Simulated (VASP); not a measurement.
Given:

```xyz
3
Lattice="3.0628 0.0000 0.0000 -1.5314 2.6524 0.0000 0.0000 0.0000 3.5209" Properties=species:S:1:pos:R:3 pbc="T T T"
Mg     0.0208     0.0191     0.0389
B      1.5148     0.8730     1.7249
B     -0.0042     1.7604     1.7572
```

Calculation: PBE GGA, VASP's PBE PAW potentials (set 64) (plane waves; VASP 6.6.1). Settings: 400 eV cut-off, 11×11×8 Γ-centred mesh, Gaussian smearing of 0.27 eV, potentials Mg B.

At this cut-off the stress carries a Pulay error, which pulls relaxed volumes low.

**Question.** Give the force on each atom (eV/Å).

**Answer.** 
| atom | Fx | Fy | Fz |
|---|---|---|---|
| Mg1 | -0.153 | -0.140 | -0.407 |
| B2 | 0.163 | 0.090 | 0.510 |
| B3 | -0.010 | 0.050 | -0.103 |

**Question.** Give the stress tensor in GPa (positive for a compressed cell).

**Answer.** 
```
 2.02  -0.23   0.27
-0.23   2.11   0.24
 0.27   0.24   0.68
```
The pressure is its mean diagonal, 1.60 GPa.

The structure comes from a computed database's MgB2 entry; how it stands against other phases isn't given here. The cell was not relaxed at this level, atoms are displaced from their ideal sites.
